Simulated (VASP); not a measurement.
Data:

```yaml
crystal:
  lattice:
    - [1.78587, -3.09322, 0.00000]
    - [1.78587, 3.09322, 0.00000]
    - [0.00000, 0.00000, 5.30428]
  atoms:
    - { symbol: Mn, position: [0.00000, 0.00000, 0.50000], spin: 2.4 }
    - { symbol: Mn, position: [0.00000, 0.00000, 0.00000], spin: 2.4 }
    - { symbol: As, position: [0.33333, 0.66667, 0.25000], spin: -0.1 }
    - { symbol: As, position: [0.66667, 0.33333, 0.75000], spin: -0.1 }
```

All values below come from PBEsol GGA, VASP's PBE PAW potentials (set 64) (plane waves; VASP). Run with 400 eV cut-off, 11×11×7 Γ-centred mesh, tetrahedra with Blöchl corrections, potentials Mn_pv As.

Tabulate the total density of states (states/eV per cell) against energy (eV; zero at the valence-band maximum or, without a gap, the Fermi level).

```
E (eV) | DOS (states/eV)
    -9.90 |  0.00
    -9.58 |  0.00
    -9.25 |  0.00
    -8.92 |  0.00
    -8.48 |  0.00
    -8.16 |  0.00
    -7.83 |  0.00
    -7.50 |  0.00
    -7.17 |  0.00
    -6.85 | ## 0.35
    -6.52 | ##### 1.18
    -6.19 | ########## 2.17
    -5.75 | ########## 2.16
    -5.43 | ######## 1.83
    -5.10 | ####### 1.49
    -4.77 | ####### 1.67
    -4.45 | ########### 2.56
    -4.12 | ############## 3.20
    -3.79 | ############### 3.27
    -3.46 | ############################## 6.70
    -3.02 | ############ 2.63
    -2.70 | ################### 4.19
    -2.37 | ################# 3.81
    -2.04 | ################### 4.21
    -1.72 | ################## 4.03
    -1.39 | ################ 3.51
    -1.06 | ########## 2.30
    -0.73 | ########### 2.57
    -0.29 | ############# 3.01
     0.03 | ############ 2.73
     0.36 | ######################### 5.66
     0.69 | ######################### 5.65
     1.01 | ############# 2.97
     1.34 | ############### 3.25
     1.67 | ############ 2.60
     2.00 | ########## 2.30
     2.44 | ################ 3.46
     2.76 | ####### 1.60
     3.09 | ############ 2.62
     3.42 | ######### 1.96
```
Within 2 eV below the Fermi level the largest weight inside VASP's projection spheres is Mn d.

The compound is MnAs in the NiAs type structure, run as a ferromagnet. It was relaxed first, which changed the volume by -14 % from the starting cell. The curve therefore belongs to a contracted state with about 2.5 μB per Mn; real ferromagnetic MnAs has a larger cell and a larger moment.
